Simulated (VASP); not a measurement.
Crystal: Ga2SO6.

```
Ga S O
1.0
     0.00000    3.72265    3.72265
     3.72265    0.00000    3.72265
     3.72265    3.72265    0.00000
Ga S O
2 1 6
Direct
  0.25000 0.25000 0.25000
  0.75000 0.75000 0.75000
  0.00000 0.00000 0.00000
  0.76168 0.23832 0.76168
  0.23832 0.23832 0.76168
  0.76168 0.76168 0.23832
  0.23832 0.76168 0.23832
  0.23832 0.76168 0.76168
  0.76168 0.23832 0.23832
```

The cell was built by a generator and needn't be a form met in nature.

The cell isn't the ideal one: species swapped into the K2PtCl6 type (Fm-3m, No. 225).

| Item | Value |
| --- | --- |
| Program | VASP 6.6.1 |
| Task | relaxation of cell and atoms |
| Functional | PBE |
| Potentials or basis | VASP PAW PBE potentials, release 64 (Ga_d, S, O) |
| Cutoff | 600 eV |
| k mesh | 4 × 4 × 4 |
| Occupations | gaussian, width 0.1 eV |
| Spin | no spin polarisation |

At the start: pressure -22.0 GPa; volume 11.46 Å³/atom.

Task: Where does the relaxation end?

Result: Over 8 steps the energy falls by 182.5 meV/atom and the volume is 9.47 Å³/atom (-17.4 %); space group Fm-3m (No. 225, to 0.05 Å).

Step by step:
```
step  energy change (eV)  largest force (eV/Å)  pressure (GPa)  volume (Å³)
   1              0.0000                2.2138          -21.96       103.18
   2             -0.2380                5.0883           26.67        81.45
   3             -1.5002                0.6121           -4.27        90.40
   4             -1.5015                0.6992           -3.70        90.16
   5             -1.6307                0.1593           -1.57        86.69
   6             -1.6420                0.0608           -0.46        85.40
   7             -1.6415                0.0858            0.73        84.97
   8             -1.6424                0.0026            0.01        85.23
```

Final structure:
```
Ga S O
1.0
     0.00000    3.49292    3.49292
     3.49292    0.00000    3.49292
     3.49292    3.49292    0.00000
Ga S O
2 1 6
Direct
  0.25000 0.25000 0.25000
  0.75000 0.75000 0.75000
  0.00000 0.00000 0.00000
  0.76438 0.23562 0.76438
  0.23562 0.23562 0.76438
  0.76438 0.76438 0.23562
  0.23562 0.76438 0.23562
  0.23562 0.76438 0.76438
  0.76438 0.23562 0.23562
```

Caveat: the k mesh is coarse (spacing up to 0.37 Å⁻¹), so the values aren't converged; the volume moved by over 15 % at a fixed basis, so the end points are rough.

Time and hardware: the PBE cell relaxation behind this (9 atoms in its input) took 3.8 min (wall time) on one MPI rank of Intel Xeon 6975P-C (Granite Rapids). Launch command: `mpirun -np 1 vasp_std > vasp.out`. The host was shared, so the time is rough.
